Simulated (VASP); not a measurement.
These are PBE GGA, VASP's PBE PAW potentials (set 64) (plane waves; VASP) values and carry that method's errors.

A VASP calculation is set up with these files.

### KPOINTS
```
Regular mesh
0
Gamma
  11 11 1
```

File POSCAR:
```
Pt(111) slab
2.8048970
  1.0000001457   0.0000000000   0.0000000000
 -0.4999998925   0.8660254182   0.0000000000
  0.0000000000   0.0000000000   8.6775176892
Pt
4
direct
  0.0000000000   0.0000000000   0.3590778639
  0.6666670000   0.3333330000   0.4534070126
  0.3333330000   0.6666670000   0.5465929874
  0.0000000000   0.0000000000   0.6409221361
```

**INCAR**
```
SYSTEM = Pt(111) slab
PREC = Normal; ENCUT = 400; LREAL = .FALSE.
LASPH = .TRUE.
EDIFF = 1E-6; NELM = 100; NELMIN = 4
ALGO = Normal; LMAXMIX = 6
ISMEAR = 1; SIGMA = 0.1
GGA = PE
LWAVE = .FALSE.; LCHARG = .FALSE.; LORBIT = 11
LVHAR = .TRUE.
DIPOL = 0.5 0.5 0.5
LDIPOL = .TRUE.; IDIPOL = 3
```

POTCAR, in this order: Pt (PBE.64 set). Program: vasp_std. Read from the step before: WAVECAR.

Unless said otherwise, spin-orbit coupling is left out, though it shifts the bands of the heavy elements here.

Predict the energy per atom (σ→0), band gap (on the k-mesh).

```
Quantity                                                     Value
------------------------  ----------------------------------------
energy per atom (σ→0)                               -5.779 eV/atom
band gap (on the k-mesh)  none (metal, semimetal or under 0.01 eV)
```

### OSZICAR
```
       N       E                     dE             d eps       ncg     rms          rms(c)
DAV:   1    -0.231217518349E+02   -0.23122E+02   -0.23619E-03   856   0.306E-01    0.228E-01
DAV:   2    -0.231310311908E+02   -0.92794E-02   -0.59415E-02   840   0.165E+00    0.115E+00
DAV:   3    -0.231211520521E+02    0.98791E-02   -0.39943E-02   872   0.130E+00    0.427E-02
DAV:   4    -0.231212370001E+02   -0.84948E-04   -0.40491E-04   888   0.132E-01    0.762E-03
DAV:   5    -0.231212458032E+02   -0.88031E-05   -0.76154E-06   968   0.183E-02    0.452E-03
DAV:   6    -0.231212465385E+02   -0.73523E-06   -0.65229E-07   504   0.552E-03
   1 F= -.23121247E+02 E0= -.23117991E+02  d E =-.976750E-02
```

The cell is a thin slab with vacuum, built from Pt (fcc): (111) face. VASP warned that the highest band is occupied, so more bands are needed.
